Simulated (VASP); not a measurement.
OSZICAR of a VASP run on CH4:

### OSZICAR
```
       N       E                     dE             d eps       ncg     rms          rms(c)
DAV:   1    -0.240379938289E+02   -0.24038E+02   -0.26700E-04    16   0.923E-02    0.217E-02
DAV:   2    -0.240379778530E+02    0.15976E-04   -0.67212E-05    16   0.448E-02    0.399E-03
DAV:   3    -0.240379774432E+02    0.40984E-06   -0.40355E-06    16   0.142E-02    0.627E-04
DAV:   4    -0.240379774510E+02   -0.77727E-08   -0.50250E-08    16   0.179E-03
   1 F= -.24070295E+02 E0= -.24070295E+02  d E =-.203770E-11
```

Question: Which electronic solver shows in the log?

Answer: It is blocked Davidson (ALGO = Normal, or the opening steps of other solvers). The INCAR had ALGO = Normal.

Question: Can the final energy be trusted as converged?

Answer: The calculation finished and met its thresholds. It stopped with EDIFF = 1E-6, NELM = 100 (PBE GGA with D3 dispersion (Becke-Johnson damping), plane waves, VASP's PBE PAW potentials (set 64)).

The cell is a molecule in a box.
